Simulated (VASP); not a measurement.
Write the native input for VASP 6.6.1 that does the following.

```yaml
Task: single point
Functional: PBE
Dispersion: D3(BJ)
Potentials_or_basis: VASP PAW PBE potentials, release 64 (Nb_sv, S, Se)
Cutoff: 520 eV
k_mesh: 6 × 6 × 1
Occupations: gaussian, width 0.1 eV
Spin: no spin polarisation
Dipole_correction: yes
Further_INCAR_settings: ALGO = Normal; EDIFF = 1e-06; NBANDS = 20
```

The structure of NbSeS lies in POSCAR:

```
NbSeS
1.0
    3.5621038400      0.0000000000      0.0000000000
   -1.7810519200      3.0848724164      0.0000000000
    0.0000000000      0.0000000000     32.0000000000
Nb S Se
1 1 1
Direct
    0.0000000000      0.0000000000      0.5000000000
    0.3333333333      0.6666666667      0.5522528236
    0.3333333333      0.6666666667      0.4477471764
```

The cell was built by a generator and needn't be a form met in nature.

One way to write it, as run:

INCAR

```
ALGO     = Normal         # electronic algorithm
DIPOL    = 0.5 0.5 0.500
EDIFF    = 1E-6           # SCF threshold, eV
ENCUT    = 520            # plane-wave cutoff, eV
GGA      = PE             # functional
IDIPOL   = 3            
ISIF     = 2              # what is computed and relaxed
ISMEAR   = 0              # smearing method
IVDW     = 12             # dispersion correction
LASPH    = T              # aspherical terms in the spheres
LCHARG   = F              # write CHGCAR
LDIPOL   = T            
LREAL    = F              # projectors in reciprocal space
LWAVE    = F              # write WAVECAR
NBANDS   = 20             # bands
NELM     = 100            # most SCF steps
PREC     = Accurate       # precision mode
SIGMA    = 0.1            # smearing width, eV
```

KPOINTS

```
k-points
0
Gamma
  6 6 1
```

Potentials or basis: VASP PAW PBE potentials, release 64 (Nb_sv, S, Se).

Command:

```console
$ cat potpaw_PBE.64/Nb_sv/POTCAR potpaw_PBE.64/S/POTCAR potpaw_PBE.64/Se/POTCAR > POTCAR
$ mpirun -np 1 vasp_std > vasp.out
```

It gave:

| Item | Value |
| --- | --- |
| Largest force | 2.110 eV/Å |
| Band gap on the k mesh | none (metal or under the smearing width) |
| Dispersion energy per atom | -0.284 eV |

It took 72 s on 1 thread of AMD EPYC 9R45 96-Core Processor (Zen 5), with other jobs on the host, peak memory 0.45 GiB.
